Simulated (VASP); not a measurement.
# MgCl₂, excited state by fixed occupations: which settings are enough?

MgCl₂, molecule in box, 3 atoms in the cell. PBE, excited states by fixed occupations; PAW potentials Cl, Mg (PBE set). VASP 6.6.1.

Wanted: vertical excitation within 0.03 eV; triplet within 0.03 eV.

Electron moved: highest filled to lowest empty level.

POSCAR of the starting run:
```
MgCl2
1.0
    8.9340000000      0.0000000000      0.0000000000
    0.0000000000     12.4290000000      0.0000000000
    0.0000000000      0.0000000000      9.5470000000
Cl Mg
2 1
Direct
    0.5522872500      0.6661088400      0.5495873000
    0.4477127500      0.3338911600      0.4504127000
    0.4997593500      0.5000482800      0.4999476300
```

The series start from Algorithm at fixed occupations: Damped, LDIAG false; Cutoff (eV): 430; SCF threshold (eV): 1e-5; Vacuum (Å): 8. Each series keeps the choices made before it, and each single choice may use up half of a tolerance. Times cover all steps of a run.

## Algorithm at fixed occupations

| Algorithm at fixed occupations | Vertical excitation (eV) | Triplet (eV) |
|---|---|---|
| Damped, LDIAG false | 5.082 | 5.044 |
| All, LDIAG false | 5.082 | 5.044 |
| VeryFast, LDIAG false | no result | no result |
| Normal | 5.083 | 5.047 |

Chosen: Damped, LDIAG false.

## Cutoff (eV)

| Cutoff (eV) | Vertical excitation (eV) | Triplet (eV) |
|---|---|---|
| 300 | 5.082 | 5.044 |
| 360 | 5.082 | 5.044 |
| 430 | 5.082 | 5.044 |
| 520 | 5.082 | 5.044 |
| 650 (reference) | 5.082 | 5.044 |

Chosen: 300, the loosest value from which every tighter one stays within half of the tolerance.

## SCF threshold (eV)

| SCF threshold (eV) | Vertical excitation (eV) | Triplet (eV) |
|---|---|---|
| 0.0001 | 5.082 | 5.044 |
| 1e-5 | 5.082 | 5.044 |
| 1e-6 (reference) | 5.082 | 5.044 |

Chosen: 0.0001.

## Vacuum (Å)

| Vacuum (Å) | Vertical excitation (eV) | Triplet (eV) | Time (s) |
|---|---|---|---|
| 6 | 4.895 | 4.857 | 27 |
| 8 | 5.082 | 5.044 | 44 |
| 10 | 5.117 | 5.078 | 78 |
| 12 (reference) | 5.123 | 5.085 | 121 |

Chosen: 10.

## All choices together

| Input | Vertical excitation (eV) | Triplet (eV) | Time (s) |
|---|---|---|---|
| fixed occupations from random orbitals, ALGO = Normal, at the starting cutoff and vacuum (naive) | 5.081 | 5.043 | 160 |
| chosen settings | 5.117 | 5.078 | 78 |
| reference settings throughout | 5.123 | 5.085 | 499 |

The tolerance is met.

## The input

INCAR.step1:
```
SYSTEM = MgCl2
PREC = Accurate ; ENCUT = 300
EDIFF = 1E-4 ; NELM = 200
ALGO = Normal ; ISMEAR = 0
SIGMA = 0.01 ; LREAL = .FALSE.
LASPH = .TRUE. ; LMAXMIX = 4
LORBIT = 11 ; LWAVE = .TRUE.
LCHARG = .FALSE. ; GGA = PE
ISYM = 0 ; ISPIN = 2
MAGMOM = 3*0 ; NBANDS = 16
NUPDOWN = 0
```

INCAR.step2:
```
SYSTEM = MgCl2
PREC = Accurate ; ENCUT = 300
EDIFF = 1E-4 ; NELM = 300
ALGO = Damped ; ISMEAR = -2
SIGMA = 0.01 ; LREAL = .FALSE.
LASPH = .TRUE. ; LMAXMIX = 4
LORBIT = 11 ; LWAVE = .FALSE.
LCHARG = .FALSE. ; GGA = PE
ISYM = 0 ; ISPIN = 2
MAGMOM = 3*0 ; NBANDS = 16
ISTART = 1 ; TIME = 0.4
LDIAG = .FALSE. ; FERWE = 8*1 8*0
FERDO = 7*1 1*0 1*1 7*0
```

INCAR.step3, as INCAR.step2 but for:
```
- FERWE = 8*1 8*0
- FERDO = 7*1 1*0 1*1 7*0
+ FERWE = 9*1 7*0
+ FERDO = 7*1 9*0
```

KPOINTS:
```
k-points
0
Gamma
  1 1 1
```

POSCAR:
```
MgCl2
1.0
   10.9340000000      0.0000000000      0.0000000000
    0.0000000000     14.4290000000      0.0000000000
    0.0000000000      0.0000000000     11.5470000000
Cl Mg
2 1
Direct
    0.5427233600      0.6430848600      0.5409983700
    0.4572766400      0.3569151400      0.4590016300
    0.4998033700      0.5000415900      0.4999567000
```

Commands (each step's output is kept before the next begins):
```
cat potpaw_PBE.64/Cl/POTCAR potpaw_PBE.64/Mg/POTCAR > POTCAR
cp INCAR.step1 INCAR
mpirun -np 4 vasp_gam > vasp.out
cp WAVECAR WAVECAR.0
cp INCAR.step2 INCAR
mpirun -np 4 vasp_gam > vasp.out
cp WAVECAR.0 WAVECAR
cp INCAR.step3 INCAR
mpirun -np 4 vasp_gam > vasp.out
```

Limits: The excited determinant mixes singlet and triplet.

The chosen input took VASP 6.6.1 78 s on 4 cores (Intel Xeon Platinum 8124M @ 3.00GHz (Skylake/Cascade Lake)), a shared host.
